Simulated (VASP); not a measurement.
## A slab model of Bi2Se3 quintuple layer monolayer

How does Bi2Se3 quintuple layer monolayer behave as a surface?

Main program and level: VASP 6.6.1; PBE with D3(BJ); plane waves and PAW (Se, Bi).

### 1. The structure

The cell holds 5 atoms: 3 Se and 2 Bi. Its edges and angles: a = 4.190 Å, b = 4.190 Å, c = 25.200 Å, α = 90.0°, β = 90.0°, γ = 120.0°. Vacuum lies along c.

As a file:

```xyz
5
Lattice="4.1900 0.0000 0.0000 -2.0950 3.6286 0.0000 0.0000 0.0000 25.2000" Properties=species:S:1:pos:R:3
Se    0.0000    2.4191    9.0000
Se    0.0000    0.0000   12.6000
Se    2.0950    1.2095   16.2000
Bi    2.0950    1.2095   10.6500
Bi    0.0000    2.4191   14.5500
```

### 2. Surface relaxation

The sheet's cell relaxes in its plane with the atoms, while the vacuum is kept.

INCAR

```
SYSTEM = Bi2Se3
PREC = Normal
ENCUT = 400
EDIFF = 1E-05
NELM = 120
ISMEAR = -1
SIGMA = 0.05
LREAL = .FALSE.
ALGO = Fast
GGA = PE
IVDW = 12
NBANDS = 20
LORBIT = 11
LWAVE = .FALSE.
LCHARG = .FALSE.
KPAR = 2
LASPH = .TRUE.
IBRION = 2
NSW = 40
ISIF = 3
EDIFFG = -0.02
POTIM = 0.4
IDIPOL = 3
LDIPOL = .TRUE.
DIPOL = 0.5 0.5 0.5
LATTICE_CONSTRAINTS = .TRUE. .TRUE. .FALSE.
```

POSCAR

```
Bi2Se3
1.0
    4.1900000000      0.0000000000      0.0000000000
   -2.0950000000      3.6286464419      0.0000000000
    0.0000000000      0.0000000000     25.2000000000
Se Bi
3 2
Direct
    0.3333333333      0.6666666667      0.3571428571
    0.0000000000      0.0000000000      0.5000000000
    0.6666666667      0.3333333333      0.6428571429
    0.6666666667      0.3333333333      0.4226190476
    0.3333333333      0.6666666667      0.5773809524
```

KPOINTS

```
Automatic mesh
0
Gamma
12 12 1
0 0 0
```

Potentials, in the order of the species: Se and Bi (PBE family, release 64).

Started as:

```console
mpirun -np 2 vasp_std
```

The log of the run:

```text
[banner, memory and clock lines left out]
running    2 mpi-ranks, on    1 nodes
 distrk:  each k-point on    1 cores,    2 groups
 distr:  one band on    1 cores,    1 groups

 POSCAR found type information on POSCAR SeBi
 POSCAR found :  2 types and       5 ions
 LDA part: xc-table for (Slater+PW92), standard interpolation
 POSCAR, INCAR and KPOINTS ok, starting setup
 FFT: planning ... GRIDC
 FFT: planning ... GRID_SOFT
 FFT: planning ... GRID
 WAVECAR not read
 entering main loop
       N       E                     dE             d eps       ncg     rms          rms(c)
DAV:   1     0.183199668612E+03    0.18320E+03   -0.78108E+03   760   0.818E+02
DAV:   2     0.581589854178E+01   -0.17738E+03   -0.17291E+03  1192   0.161E+02
DAV:   3    -0.200242645993E+02   -0.25840E+02   -0.25525E+02   908   0.696E+01
DAV:   4    -0.210948785724E+02   -0.10706E+01   -0.10659E+01  1088   0.162E+01
DAV:   5    -0.211106542834E+02   -0.15776E-01   -0.15765E-01   980   0.185E+00    0.619E+00
RMM:   6    -0.201822490538E+02    0.92841E+00   -0.15587E+00   760   0.438E+00    0.355E+00
RMM:   7    -0.201705364760E+02    0.11713E-01   -0.23512E-01   760   0.210E+00    0.191E+00
RMM:   8    -0.201742899029E+02   -0.37534E-02   -0.56996E-02   777   0.105E+00    0.456E-01
RMM:   9    -0.201736808091E+02    0.60909E-03   -0.10314E-02   797   0.531E-01    0.189E-01
RMM:  10    -0.201738118435E+02   -0.13103E-03   -0.19975E-03   815   0.236E-01    0.524E-02
RMM:  11    -0.201738298535E+02   -0.18010E-04   -0.37901E-04   816   0.108E-01    0.190E-02
RMM:  12    -0.201738490756E+02   -0.19222E-04   -0.62978E-05   685   0.452E-02    0.634E-03
RMM:  13    -0.201738619510E+02   -0.12875E-04   -0.11723E-05   497   0.205E-02    0.258E-03
RMM:  14    -0.201738831912E+02   -0.21240E-04   -0.33633E-06   493   0.112E-02    0.190E-03
RMM:  15    -0.201738871669E+02   -0.39757E-05   -0.10635E-06   434   0.678E-03
   1 F= -.21698717E+02 E0= -.21698715E+02  d E =-.216987E+02
 curvature:   0.00 expect dE= 0.000E+00 dE for cont linesearch  0.000E+00
 trial: gam= 0.00000 g(F)=  0.471E-01 g(S)=  0.131E+00 ort = 0.000E+00 (trialstep = 0.100E+01)
 search vector abs. value=  0.178E+00
 bond charge predicted
       N       E                     dE             d eps       ncg     rms          rms(c)
DAV:   1    -0.203401684199E+02   -0.16629E+00   -0.65517E+00   788   0.124E+01    0.232E+00
RMM:   2    -0.202191814432E+02    0.12099E+00   -0.31829E-01   760   0.286E+00    0.936E-01
RMM:   3    -0.201927007229E+02    0.26481E-01   -0.70190E-02   760   0.140E+00    0.358E-01
RMM:   4    -0.201882763786E+02    0.44243E-02   -0.21036E-02   762   0.736E-01    0.218E-01
RMM:   5    -0.201878414796E+02    0.43490E-03   -0.44165E-03   763   0.361E-01    0.104E-01
RMM:   6    -0.201879806548E+02   -0.13918E-03   -0.24448E-03   813   0.233E-01    0.452E-02
RMM:   7    -0.201880094743E+02   -0.28820E-04   -0.37340E-04   829   0.101E-01    0.381E-02
RMM:   8    -0.201880064912E+02    0.29831E-05   -0.53700E-05   683   0.417E-02
   2 F= -.21790000E+02 E0= -.21789998E+02  d E =-.912823E-01
[... from here on, the cycles between the ionic steps are left out ...]
   3 F= -.21790016E+02 E0= -.21790015E+02  d E =-.912992E-01
   4 F= -.21789999E+02 E0= -.21789998E+02  d E =-.912818E-01
   5 F= -.21790826E+02 E0= -.21790824E+02  d E =-.826724E-03
   6 F= -.21792328E+02 E0= -.21792326E+02  d E =-.232850E-02
   7 F= -.21791100E+02 E0= -.21791098E+02  d E =-.110127E-02
   8 F= -.21792549E+02 E0= -.21792547E+02  d E =-.254967E-02
   9 F= -.21793298E+02 E0= -.21793296E+02  d E =-.748840E-03
  10 F= -.21795018E+02 E0= -.21795016E+02  d E =-.246950E-02
  11 F= -.21796026E+02 E0= -.21796024E+02  d E =-.347775E-02
  12 F= -.21795926E+02 E0= -.21795923E+02  d E =0.100365E-03
 trial-energy change:    0.000100  1 .order    0.000013   -0.001366    0.001391
 step:   0.8069(harm=  0.8920)  dis= 0.00405  next Energy=   -21.796325 (dE=-0.298E-03)
 bond charge predicted
       N       E                     dE             d eps       ncg     rms          rms(c)
DAV:   1    -0.201977763817E+02    0.29339E-02   -0.56539E-02   788   0.118E+00    0.166E-01
RMM:   2    -0.201971081942E+02    0.66819E-03   -0.34086E-03   760   0.276E-01    0.748E-02
RMM:   3    -0.201969713359E+02    0.13686E-03   -0.57455E-04   760   0.130E-01    0.340E-02
RMM:   4    -0.201969454871E+02    0.25849E-04   -0.21960E-04   766   0.715E-02    0.176E-02
RMM:   5    -0.201969458027E+02   -0.31560E-06   -0.46119E-05   638   0.349E-02
  13 F= -.21796325E+02 E0= -.21796322E+02  d E =-.298462E-03
 curvature:  -1.60 expect dE=-0.599E-04 dE for cont linesearch -0.110E-05
 trial: gam=-0.10876 g(F)=  0.157E-04 g(S)=  0.217E-04 ort =-0.435E-04 (trialstep = 0.160E+01)
 search vector abs. value=  0.794E-04
 reached required accuracy - stopping structural energy minimisation
```

Elapsed: 3.1 min, on 2 MPI ranks of Intel Xeon Platinum 8488C (Sapphire Rapids), shared host; peak memory 0.58 GiB; 6.2 min of CPU time.

The logs omit lines about the potential files and the build; timing stands in the text.

OUTCAR, selected parts (step 2):

```text
ion  position               nearest neighbor table
   1  0.333  0.667  0.357-   4 2.93   4 2.93   4 2.93
   2  0.000  0.000  0.500-   4 3.11   5 3.11   4 3.11   5 3.11   4 3.11   5 3.11
   3  0.667  0.333  0.643-   5 2.93   5 2.93   5 2.93
   4  0.667  0.333  0.423-   1 2.93   1 2.93   1 2.93   2 3.11   2 3.11   2 3.11
   5  0.333  0.667  0.577-   3 2.93   3 2.93   3 2.93   2 3.11   2 3.11   2 3.11

  LATTYP: Found a hexagonal cell.
 ALAT       =     4.1900000000
 C/A-ratio  =     6.0143198091

 Subroutine GETGRP returns: Found 12 space group operations
 (whereof 12 operations were pure point group operations)

The static configuration has the point symmetry D_3d.

 Found     19 irreducible k-points:

   k-points           NKPTS =     19   k-points in BZ     NKDIM =     19   number of bands    NBANDS=     20

   dimension x,y,z NGX =    20 NGY =   20 NGZ =  126
   dimension x,y,z NGXF=    40 NGYF=   40 NGZF=  252

   ENCUT  =  400.0 eV  29.40 Ry    5.42 a.u.   6.83  6.83 41.09*2*pi/ulx,y,z

   NELECT =      28.0000    total number of electrons

 k-points in reciprocal lattice and weights: Automatic mesh
   0.00000000  0.00000000  0.00000000       0.007
   0.08333333 -0.00000000  0.00000000       0.042
   0.16666667  0.00000000  0.00000000       0.042
   0.25000000 -0.00000000  0.00000000       0.042
   0.33333333 -0.00000000  0.00000000       0.042
   0.41666667 -0.00000000  0.00000000       0.042
   0.50000000 -0.00000000  0.00000000       0.021
   0.08333333  0.08333333  0.00000000       0.042
   0.16666667  0.08333333  0.00000000       0.083
[...]
0.33333333  0.25000000  0.00000000       0.083
   0.33333333  0.33333333  0.00000000       0.014

 Edisp (eV)   -1.59521

 dipolmoment           0.000000      0.000000      0.000000 electrons x Angstroem

 average (electrostatic) potential at core
       1 -59.6467       2 -59.6256       3 -59.6467       4 -69.1696       5 -69.1696

 E-fermi :  -1.6570

 k-point     1 :       0.0000    0.0000    0.0000
  band No.  band energies     occupation
    ...
     10      -3.2053      2.00000
     11      -2.9495      2.00000
     12      -2.8502      2.00000
     13      -2.8502      2.00000
     14      -2.5679      2.00000
     15      -1.2691      0.00085
     16      -0.0209      0.00000
     17      -0.0209      0.00000
     18       0.4978      0.00000
     19       0.9838      0.00000
    ...

 k-point     2 :       0.0833   -0.0000    0.0000
  band No.  band energies     occupation
    ...
     10      -3.3152      2.00000
     11      -3.2884      2.00000
     12      -2.8145      2.00000
     13      -2.6126      2.00000
     14      -2.2616      1.99999
     15      -0.8328      0.00000
     16      -0.2635      0.00000
     17       0.0923      0.00000
     18       0.7121      0.00000
     19       1.0869      0.00000
    ...

 k-point     3 :       0.1667    0.0000    0.0000
  band No.  band energies     occupation
    ...
     10      -3.5230      2.00000
     11      -3.5095      2.00000
     12      -2.8033      2.00000
     13      -2.5427      2.00000
     14      -2.2727      1.99999
     15      -0.5389      0.00000
     16       0.2581      0.00000
     17       0.3342      0.00000
     18       0.6753      0.00000
     19       1.3540      0.00000
    ...

 Edisp (eV)   -1.59938

  Total       0.03748     0.03748     0.06461    -0.00000     0.00000     0.00000
  in kB       0.16194     0.16194     0.27920    -0.00000     0.00000     0.00000
  external pressure =        0.20 kB  Pullay stress =        0.00 kB

  energy-cutoff  :      400.00
  volume of cell :      370.77
      direct lattice vectors                 reciprocal lattice vectors
     4.121797455 -0.000000000  0.000000000     0.242612601  0.140072450  0.000000000
    -2.060898727  3.569581305  0.000000000     0.000000000  0.280144901  0.000000000
     0.000000000  0.000000000 25.200000000     0.000000000  0.000000000  0.039682540

 POSITION                                       TOTAL-FORCE (eV/Angst)
 -----------------------------------------------------------------------------------
     -0.00000      2.37972      9.08623        -0.000000      0.000000     -0.009971
      4.12180     -0.00000     12.60000        -0.000000     -0.000000      0.000000
      2.06090      1.18986     16.11377         0.000000      0.000000      0.009971
      2.06090      1.18986     10.66844         0.000000     -0.000000     -0.010213
     -0.00000      2.37972     14.53156        -0.000000     -0.000000      0.010213
 -----------------------------------------------------------------------------------
    total drift:                                0.000000     -0.000000      0.000000

  FREE ENERGIE OF THE ION-ELECTRON SYSTEM (eV)
  ---------------------------------------------------
  free  energy   TOTEN  =       -21.7963249285 eV

  energy  without entropy=      -21.7963185826  energy(sigma->0) =      -21.79632176

 reached required accuracy - stopping structural energy minimisation

 vacuum level on the upper side and lower side of the slab         3.627         3.627

 total charge
# of ion       s       p       d       tot
------------------------------------------
    1        1.484   2.279   0.019   3.781
    2        1.470   2.333   0.021   3.825
    3        1.484   2.279   0.019   3.781
    4        1.827   1.524   0.157   3.507
    5        1.827   1.524   0.157   3.507
--------------------------------------------------
tot          8.092   9.938   0.372  18.402

[... 3 further parts left out ...]
```

The gap is read on the k-mesh alone, so it is an upper bound where the band edges lie off the mesh. The data set Bi keeps the semicore shell frozen, which is cheaper and a little less accurate. The run keeps the 12 symmetry operations of its start, so it cannot find a distortion of lower symmetry.

Step by step:

```csv
step,energy less that of the first step (eV),largest force (eV/Å),pressure (GPa),volume (Å³)
1,0.0000,0.6538,-1.24,383.14
2,-0.0913,0.0884,-0.07,366.11
3,-0.0913,0.0940,-0.06,366.23
4,-0.0913,0.1062,-0.09,366.56
5,-0.0921,0.0886,-0.09,367.07
6,-0.0936,0.0807,-0.11,368.61
7,-0.0924,0.1985,-0.13,371.69
8,-0.0938,0.1143,-0.12,369.47
9,-0.0946,0.1057,-0.09,369.49
10,-0.0963,0.0794,-0.04,369.57
11,-0.0973,0.0362,0.08,369.73
12,-0.0972,0.0529,-0.03,372.05
13,-0.0976,0.0102,0.02,370.77
```

```csv
cell as run,before,after,change
a (Å),4.190,4.122,-1.6 %
b (Å),4.190,4.122,-1.6 %
```

The atoms that moved most (Å, along periodic axes as changes of fractional coordinates times the final cell, across vacuum about the mean position):

```csv
atom,dx,dy,dz,length
Se1,0.000,0.000,0.086,0.086
Se3,0.000,0.000,-0.086,0.086
Bi4,0.000,0.000,0.018,0.018
Bi5,0.000,0.000,-0.018,0.018
```

The relaxed structure:

```xyz
5
Lattice="4.1218 0.0000 0.0000 -2.0609 3.5696 0.0000 0.0000 0.0000 25.2000" Properties=species:S:1:pos:R:3
Se    0.0000    2.3797    9.0862
Se    0.0000    0.0000   12.6000
Se    2.0609    1.1899   16.1138
Bi    2.0609    1.1899   10.6684
Bi    0.0000    2.3797   14.5316
```

Numbers from this step:

* electronic cycles: 79
* electrons: 28
* free energy (TOTEN): -21.80 eV
* Fermi energy: -1.657 eV
* labelled metallic, from the levels on this mesh: no
* dipole moment: 0, 0, 0 e·Å
* gap on the k-mesh: 0.9344 eV
* least direct gap on the k-mesh: 1.299 eV

The run ended after 13 ionic steps, 0.098 eV below its first step, once forces and stress met EDIFFG = -0.02.

Only the dipole across the slab is computed (IDIPOL = 3); zeros along the plane are no results.

(Continued in part 2 of 3.)

[Lines on the potential files, build, host, timing and source positions are cut from VASP's logs without a mark.]

[Logs are printed without paths, hosts, clocks, repeated set-up lines and the standing remarks that a program may print on its own settings, such as how far it seeks lower states.]

[Hosts, paths, dates, database ids (printed as entryN), source tags and the programs' standing remarks are cut or masked in the printed files.]

[In band tables of VASP the shares of atoms and orbitals are scaled to a sum of 1 inside the atoms' spheres.]

[Runs that stopped without an error message from VASP are left out.]
